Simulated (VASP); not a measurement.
CaB₆ (cab6) is relaxed at rising pressure, each step from the one before. Symmetry mostly holds the structure type, and other phases were not tried. The 30 GPa point has a denser mesh and another smearing than the rest, which can leave a small step in the series.

```
CaB6
1.0
    4.08834     0.00000     0.00000
    0.00000     4.08834     0.00000
    0.00000     0.00000     4.08834
Ca B
1 6
Direct
  0.00000   0.00000   0.00000
  0.79846   0.50000   0.50000
  0.50000   0.20154   0.50000
  0.50000   0.79846   0.50000
  0.20154   0.50000   0.50000
  0.50000   0.50000   0.79846
  0.50000   0.50000   0.20154
```

Method: LDA (Ceperley-Alder, Perdew-Zunger), VASP's LDA PAW potentials (set 64) (plane waves; VASP 6.6.1). Numerical set-up: 620 eV cut-off, 6×6×6 Γ-centred mesh, Gaussian smearing of 0.050 eV (at 30 GPa an 8×8×8 mesh and first-order Methfessel-Paxton smearing of 0.1 eV), potentials Ca_sv B.

```
P (GPa)  V (Å³/atom)  H − H(0) (eV/atom)  space group  k-mesh
-------  -----------  ------------------  -----------  ------
0               9.76               0.000        Pm-3m   6×6×6
5                ___                 ___        Pm-3m   6×6×6
10              9.24               0.593        Pm-3m   6×6×6
20               ___                 ___        Pm-3m   6×6×6
30              8.46               1.695        Pm-3m   8×8×8
45              8.01               2.466        Pm-3m   6×6×6
```

Some entries are withheld; supply them.

- 5, V (Å³/atom): 9.49
- 5, H − H(0) (eV/atom): 0.301
- 20, V (Å³/atom): 8.82
- 20, H − H(0) (eV/atom): 1.156

Pressures at which the relaxation failed are left out.

The compound is CaB6 in the cab6 structure.
